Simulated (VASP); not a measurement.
Computed with vdW-DF2, VASP's PBE PAW potentials (set 64) (plane waves; VASP).

The input files of a VASP run:

### POSCAR
```
Sn
1
    0.0000000000     3.4052626507     3.4052626507
    3.4052626507     0.0000000000     3.4052626507
    3.4052626507     3.4052626507     0.0000000000
Sn
2
Direct
  1.0000000000   0.0000000000   0.0000000000
  0.2500000000   0.2500000000   0.2500000000
```

**KPOINTS**
```
Automatic mesh
0
Gamma
9 9 9
0 0 0
```

INCAR:
```
AGGAC=0.0
ALGO=Normal
EDIFF=1E-7
ENCUT=520
GGA=ML
ISIF=2
ISMEAR=1
LASPH=.True.
LCHARG=.False.
LMAXMIX=4
LREAL=.False.
LUSE_VDW=.True.
LWAVE=.False.
NELM=100
PREC=Accurate
SIGMA=0.1
SYSTEM=Sn
ZAB_VDW=-1.8867
```

POTCAR, in this order: Sn_d (PBE.64 set). Program: vasp_std.

Unless said otherwise, spin-orbit coupling is left out, though it shifts the bands of the heavy elements here.

Problem. Predict the energy per atom (σ→0), band gap (on the k-mesh).

Solution. 
```
Property                                                    Result
------------------------  ----------------------------------------
energy per atom (σ→0)                        -37.6 kJ/mol of atoms
band gap (on the k-mesh)  none (metal, semimetal or under 0.01 eV)
```

**OSZICAR**
```
...
DAV:   7    -0.779525841673E+00    0.28446E-01   -0.97798E-02  1336   0.252E+00    0.171E-01
DAV:   8    -0.779999991609E+00   -0.47415E-03   -0.39815E-03  1490   0.721E-01    0.591E-02
DAV:   9    -0.780056764513E+00   -0.56773E-04   -0.39053E-04  1618   0.164E-01    0.138E-02
DAV:  10    -0.780052824914E+00    0.39396E-05   -0.18463E-05  1402   0.551E-02    0.523E-03
DAV:  11    -0.780053612961E+00   -0.78805E-06   -0.26645E-06  1314   0.150E-02    0.107E-03
DAV:  12    -0.780054238239E+00   -0.62528E-06   -0.26845E-07  1246   0.490E-03    0.279E-04
DAV:  13    -0.780054262630E+00   -0.24391E-07   -0.19573E-08   662   0.167E-03
   1 F= -.78005426E+00 E0= -.77981173E+00  d E =-.727594E-03
```

The compound is Sn in the diamond structure, grey tin, stable below 13 °C. This cell is one point of a volume scan, at 0.97 of the reference volume.
